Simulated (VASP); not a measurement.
Given:

```xyz
2
Lattice="1.6050 -2.7799 0.0000 1.6050 2.7799 0.0000 0.0000 0.0000 5.2100" Properties=species:S:1:pos:R:3 pbc="T T T"
Mg     1.6050     0.9266     1.3025
Mg     1.6050    -0.9266     3.9075
```

Calculation: AM05 GGA, VASP's PBE PAW potentials (set 64) (plane waves; VASP 6.6.1). Settings: 520 eV cut-off, 12×12×7 Γ-centred mesh, first-order Methfessel-Paxton smearing of 0.10 eV, potentials Mg.

Energy and stress use the plane-wave basis of the starting cell.

Problem. The ions, cell shape and volume are relaxed. Predict the relaxed structure.

Solution. 
```xyz
2
Lattice="1.5969 -2.7660 0.0000 1.5969 2.7660 0.0000 0.0000 0.0000 5.1015" Properties=species:S:1:pos:R:3 pbc="T T T"
Mg     1.5969     0.9220     1.2754
Mg     1.5969    -0.9220     3.8261
```
Space group P6_3/mmc (194), at a tolerance of 0.03 Å.

Problem. How do energy and volume change from the first to the last step?

Solution. The energy (σ→0) changes by -3.6 meV/atom and the volume by -3.1 %, in 6 ionic steps.

| step | E(σ→0) (eV) | max force (eV/Å) | pressure (GPa) | volume (Å³) |
|---|---|---|---|---|
| 1 | -3.2617 | 0.000 | -1.12 | 46.49 |
| 2 | -3.2679 | 0.000 | -0.28 | 45.41 |
| 3 | -3.2685 | 0.000 | 0.07 | 45.01 |
| 4 | -3.2685 | 0.000 | 0.09 | 44.98 |
| 5 | -3.2687 | 0.000 | 0.06 | 45.02 |
| 6 | -3.2688 | 0.000 | 0.03 | 45.07 |

The crystal is elemental Mg in the hcp structure. This run relaxes it on a single k-mesh. The c/a ratio of hcp Mg is sensitive to mesh and smearing, so part of the strong shortening of c may come from them rather than from AM05. Symmetry was kept, so distortions that lower it aren't found.
